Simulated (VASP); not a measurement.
OSZICAR of a VASP run on C$_{6}$Si$_{10}$ (ordered alloy cell):

### OSZICAR
```
       N       E                     dE             d eps       ncg     rms          rms(c)
DAV:   1     0.189525904926E+03    0.18953E+03   -0.26938E+04  2952   0.132E+03
DAV:   2    -0.887252947493E+02   -0.27825E+03   -0.26395E+03  3629   0.213E+02
DAV:   3    -0.110919438710E+03   -0.22194E+02   -0.21570E+02  3800   0.586E+01
DAV:   4    -0.111545399381E+03   -0.62596E+00   -0.62318E+00  3696   0.109E+01
DAV:   5    -0.111563222625E+03   -0.17823E-01   -0.17811E-01  3792   0.184E+00    0.195E+01
DAV:   6    -0.103506015992E+03    0.80572E+01   -0.34154E+01  3403   0.237E+01    0.110E+01
DAV:   7    -0.103257084129E+03    0.24893E+00   -0.55149E+00  3511   0.106E+01    0.532E+00
DAV:   8    -0.103145538229E+03    0.11155E+00   -0.63404E-01  3840   0.334E+00    0.217E+00
DAV:   9    -0.103131561740E+03    0.13976E-01   -0.12948E-01  3904   0.172E+00    0.499E-01
DAV:  10    -0.103131714893E+03   -0.15315E-03   -0.17475E-02  3840   0.683E-01    0.273E-01
DAV:  11    -0.103132444843E+03   -0.72995E-03   -0.67321E-03  3712   0.337E-01    0.147E-01
DAV:  12    -0.103132412986E+03    0.31857E-04   -0.91337E-04  3784   0.157E-01    0.815E-02
DAV:  13    -0.103132508745E+03   -0.95759E-04   -0.46571E-04  3912   0.904E-02    0.402E-02
DAV:  14    -0.103132515364E+03   -0.66196E-05   -0.71233E-05  4072   0.409E-02    0.141E-02
DAV:  15    -0.103132518269E+03   -0.29046E-05   -0.17371E-05  3592   0.187E-02    0.636E-03
DAV:  16    -0.103132518368E+03   -0.98448E-07   -0.22061E-06  2368   0.748E-03
   1 F= -.10313252E+03 E0= -.10313151E+03  d E =-.201937E-02
```

### Question
Which electronic solver shows in the log?

### Answer
It is blocked Davidson (ALGO = Normal, or the opening steps of other solvers). The INCAR had ALGO = Normal.

### Question
Can the final energy be trusted as converged?

### Answer
The run converged. It stopped with EDIFF = 1E-6, NELM = 100 (PBE GGA, plane waves, VASP's PBE PAW potentials (set 64)).
